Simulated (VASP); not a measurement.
Computed with r2SCAN+rVV10, VASP's PBE PAW potentials (set 64) (plane waves; VASP).

Input for VASP

### KPOINTS
```
K-points
0
Gamma
8 8 8
```

File POSCAR:
```
CdS
1
    0.0000000000     2.9312497283     2.9312497283
    2.9312497283     0.0000000000     2.9312497283
    2.9312497283     2.9312497283     0.0000000000
Cd S
1 1
Direct
  0.0000000000   0.0000000000   0.0000000000
  0.2500000000   0.2500000000   0.2500000000
```

**INCAR**
```
ISIF = 2   ! forces and stress, cell fixed
LMAXMIX = 4   ! l cut-off of mixed one-centre charges
LASPH = .True.   ! aspherical one-centre terms
PREC = Accurate
ISMEAR = 0   ! Gaussian
LREAL = .False.   ! projection in real space or not
CPARAM = 0.0093
ALGO = Normal
NELM = 100   ! most electronic steps
SYSTEM = CdS
LCHARG = .False.
EDIFF = 1E-7   ! SCF stop (eV)
LWAVE = .False.
METAGGA = R2SCAN
LUSE_VDW = .True.
BPARAM = 11.95
SIGMA = 0.05   ! width (eV)
LMIXTAU = .True.
ENCUT = 520   ! plane-wave cut-off (eV)
```

POTCAR, in this order: Cd S (PBE.64 set). Program: vasp_std.

Output of the run:

### OUTCAR
```
 ion  position               nearest neighbor table
   1  0.000  0.000  0.000-   2 2.54   2 2.54   2 2.54   2 2.54
   2  0.250  0.250  0.250-   1 2.54   1 2.54   1 2.54   1 2.54
  LATTYP: Found a face centered cubic cell.
 ALAT       =     5.8624994566
 Subroutine PRICEL returns:
 Original cell was already a primitive cell.
 Subroutine GETGRP returns: Found 24 space group operations
The static configuration has the point symmetry T_d .
The dynamic configuration has the point symmetry T_d .
 Subroutine INISYM returns: Found 24 space group operations
 Subroutine IBZKPT returns following result:
 Found     29 irreducible k-points:

 Following reciprocal coordinates:
            Coordinates               Weight
  0.000000  0.000000  0.000000      1.000000
  0.125000  0.000000  0.000000      8.000000
  0.250000  0.000000  0.000000      8.000000
  0.375000  0.000000  0.000000      8.000000
  0.500000  0.000000  0.000000      4.000000
  0.125000  0.125000  0.000000      6.000000
  0.250000  0.125000  0.000000     24.000000
  0.375000  0.125000  0.000000     24.000000
  0.500000  0.125000  0.000000     24.000000
 -0.375000  0.125000  0.000000     24.000000
 -0.250000  0.125000  0.000000     24.000000
 -0.125000  0.125000  0.000000     12.000000
  0.250000  0.250000  0.000000      6.000000
  0.375000  0.250000  0.000000     24.000000
  0.500000  0.250000  0.000000     24.000000
 -0.375000  0.250000  0.000000     24.000000
 -0.250000  0.250000  0.000000     12.000000
  0.375000  0.375000  0.000000      6.000000
  0.500000  0.375000  0.000000     24.000000
 -0.375000  0.375000  0.000000     12.000000
  0.500000  0.500000  0.000000      3.000000
  0.375000  0.250000  0.125000     24.000000
  0.500000  0.250000  0.125000     48.000000
 -0.375000  0.250000  0.125000     24.000000
  0.500000  0.375000  0.125000     24.000000
 -0.375000  0.375000  0.125000     48.000000
 -0.250000  0.375000  0.125000     24.000000
 -0.375000  0.500000  0.125000     12.000000
 -0.250000  0.500000  0.250000      6.000000
   k-points           NKPTS =     29   k-points in BZ     NKDIM =     29   number of bands    NBANDS=     13
   number of dos      NEDOS =    301   number of ions     NIONS =      2
   total plane-waves  NPLWV =  32768
   dimension x,y,z NGX =    32 NGY =   32 NGZ =   32
   dimension x,y,z NGXF=    64 NGYF=   64 NGZF=   64
   ions per type =               1   1
   PREC   = accura    normal or accurate (medium, high low for compatibility)
   ISTART =      0    job   : 0-new  1-cont  2-samecut
   ICHARG =      2    charge: 1-file 2-atom 10-const
   ISPIN  =      1    spin polarized calculation?
   LNONCOLLINEAR =      F non collinear calculations
   LSORBIT =      F    spin-orbit coupling
   INIWAV =      1    electr: 0-lowe 1-rand  2-diag
   ENCUT  =  520.0 eV  38.22 Ry    6.18 a.u.   7.71  7.71  7.71*2*pi/ulx,y,z
   NELM   =    100;   NELMIN=  2; NELMDL= -5     # of ELM steps
   EDIFF  = 0.1E-06   stopping-criterion for ELM
   LREAL  =      F    real-space projection
   NLSPLINE    = F    spline interpolate recip. space projectors
   LMAXMIX     =    4 max onsite mixed and CHGCAR
   VOSKOWN=      0    Vosko Wilk Nusair interpolation
   EDIFFG = 0.1E-05   stopping-criterion for IOM
   NSW    =      0    number of steps for IOM
   NBLOCK =      1;   KBLOCK =      1    inner block; outer block
   IBRION =     -1    ionic relax: 0-MD 1-quasi-New 2-CG
   NFREE  =      0    steps in history (QN), initial steepest desc. (CG)
   ISIF   =      2    stress and relaxation
   ISYM   =      2    0-nonsym 1-usesym 2-fastsym
   TEIN   =    0.0    initial temperature
   TEBEG  =    0.0;   TEEND  =   0.0 temperature during run
   SMASS  =  -3.00    Nose mass-parameter (am)
...
```

File OSZICAR:
```
       N       E                     dE             d eps       ncg     rms          rms(c)
DAV:   1     0.821407267396E+02    0.82141E+02   -0.93783E+03   778   0.128E+03
DAV:   2    -0.292583263267E+02   -0.11140E+03   -0.10643E+03   844   0.296E+02
DAV:   3    -0.342726382260E+02   -0.50143E+01   -0.49986E+01   919   0.647E+01
DAV:   4    -0.343088956403E+02   -0.36257E-01   -0.36251E-01   824   0.565E+00
DAV:   5    -0.343093945540E+02   -0.49891E-03   -0.49890E-03   909   0.638E-01    0.791E+00
DAV:   6    -0.289334044669E+02    0.53760E+01   -0.41845E+00   764   0.341E+01    0.956E+00
DAV:   7    -0.290340703664E+02   -0.10067E+00   -0.47555E-01   759   0.903E+00    0.545E+00
DAV:   8    -0.289260264221E+02    0.10804E+00   -0.39985E-01   754   0.601E+00    0.126E+00
DAV:   9    -0.290988703787E+02   -0.17284E+00   -0.20768E-01   754   0.443E+00    0.701E-01
DAV:  10    -0.291159943773E+02   -0.17124E-01   -0.11908E-02   779   0.104E+00    0.305E-01
DAV:  11    -0.291163276306E+02   -0.33325E-03   -0.60820E-03   784   0.892E-01    0.184E-01
DAV:  12    -0.291175999364E+02   -0.12723E-02   -0.25218E-03   769   0.512E-01    0.109E-01
DAV:  13    -0.291182927709E+02   -0.69283E-03   -0.10991E-03   754   0.387E-01    0.336E-02
DAV:  14    -0.291184875765E+02   -0.19481E-03   -0.49433E-05   829   0.687E-02    0.630E-03
DAV:  15    -0.291185197678E+02   -0.32191E-04   -0.13807E-05   779   0.380E-02    0.410E-03
DAV:  16    -0.291185234685E+02   -0.37007E-05   -0.50252E-06   764   0.230E-02    0.359E-03
DAV:  17    -0.291185241975E+02   -0.72902E-06   -0.46939E-07   804   0.770E-03    0.292E-03
DAV:  18    -0.291185244331E+02   -0.23563E-06   -0.36669E-07   764   0.810E-03    0.792E-04
DAV:  19    -0.291185243629E+02    0.70275E-07   -0.17879E-07   658   0.430E-03
   1 F= -.29118524E+02 E0= -.29118524E+02  d E =-.565775E-11
```

### OUTCAR
```
------------------------ aborting loop because EDIFF is reached ----------------------------------------
  FORCE on cell =-STRESS in cart. coord.  units (eV):
  Direction    XX          YY          ZZ          XY          YZ          ZX
  --------------------------------------------------------------------------------------
  Total        0.0024120      0.0024120      0.0024120      0.0000000      0.0000000      0.0000000
  in kB        0.0767190      0.0767190      0.0767190      0.0000000      0.0000000      0.0000000
  external PRESSURE =       0.0767190 kB  Pullay stress =       0.0000000 kB
  volume of cell :       50.37
      direct lattice vectors                 reciprocal lattice vectors
     0.000000000  2.931249728  2.931249728    -0.170575709  0.170575709  0.170575709
     2.931249728  0.000000000  2.931249728     0.170575709 -0.170575709  0.170575709
     2.931249728  2.931249728  0.000000000     0.170575709  0.170575709 -0.170575709
  FREE ENERGIE OF THE ION-ELECTRON SYSTEM (eV)
  ---------------------------------------------------
  free  energy   TOTEN  =       -29.1185243629 eV

  energy  without entropy=      -29.1185243629  energy(sigma->0) =      -29.11852436
```
(Selected blocks of OUTCAR.)

The compound is CdS in the zinc blende structure, a metastable form; wurtzite is the usual one. It was relaxed first.
